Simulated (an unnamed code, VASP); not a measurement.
# TiSn in VASP and in the unnamed code

INCAR

```
SYSTEM = TiSn
PREC = Accurate ; ENCUT = 600
EDIFF = 1E-7 ; ISMEAR = 0
SIGMA = 0.1 ; LREAL = .False.
LASPH = .True. ; NELM = 100
ALGO = Normal ; ISIF = 3
LWAVE = .False. ; LCHARG = .False.
GGA = PE ; IBRION = 2
NSW = 100 ; EDIFFG = -0.01
```

KPOINTS

```
Automatic mesh
0
Gamma
  18 18 18
  0 0 0
```

File POSCAR:

```
TiSn
1.0
    0.0000000000      2.8014640301      2.8014640301
    2.8014640301      0.0000000000      2.8014640301
    2.8014640301      2.8014640301      0.0000000000
Ti Sn
1 1
Direct
    0.5000000000      0.5000000000      0.5000000000
    0.0000000000      0.0000000000      0.0000000000
```

Input for the unnamed code:

```yaml
crystal:
  lattice:
    - [0.0, 2.8014640301, 2.8014640301]
    - [2.8014640301, 0.0, 2.8014640301]
    - [2.8014640301, 2.8014640301, 0.0]
  atoms:
    - { symbol: Ti, position: [0.5, 0.5, 0.5] }
    - { symbol: Sn, position: [0.0, 0.0, 0.0] }
basis:
  ecutwfc: 420
kpoints:
  mp_grid: { grid: [18, 18, 18] }
hamiltonian:
  xc: pbe
scf:
  occupations: { method: gaussian, width: 0.1 }
output:
  forces: true
  stress: true
  eigenvalues: true
  write_density: true
  write_potential: true
  elf: true
  volumetric_format: npy
relax:
  adjacent_minimum: "off"
  f_tol: 0.01
  max_steps: 80
  cell: { stress_tol: 0.05 }
```

Alike in both runs: task relaxation of cell and atoms; functional PBE; k mesh 18 × 18 × 18; occupations gaussian, width 0.1 eV; no spin polarisation.

|  | VASP | unnamed code |
| --- | --- | --- |
| version | VASP 6.6.1 | unnamed code |
| potentials or method | VASP PAW PBE potentials, release 64 (Ti_sv, Sn_d) | scalar-relativistic, plane waves, PAW |
| plane-wave cutoff (eV) | 600 | 420 |
| valence electrons in the cell | 26 | 26 |

```tsv
	VASP	unnamed code	unnamed code less VASP
gap on the k mesh at the Fermi level, each at its own relaxed structure (eV)	none	none	-
relaxed volume (Å³/atom)	21.99	21.97	-0.020
relaxed cell length with the largest relative difference (Å)	3.962	3.961	-0.0012
```

A gap of «none» marks a metal or a gap that the smearing closes.

Caveats: the relaxation stopped at its first step, so nothing moved.

Time and hardware:

- unnamed code: 31 s of wall time on 1 thread of an Arm Neoverse V2, started by `dft run input.yaml --threads 1 --pin off --max-ram 2048MiB --backend cpu --events-out ev --progress --plain --runs-dir out`.

Each time is that of a single run on a host shared with other jobs, which can slow it. The unnamed code's time covers its whole relaxation, of 4 steps. The unnamed code was a development build.
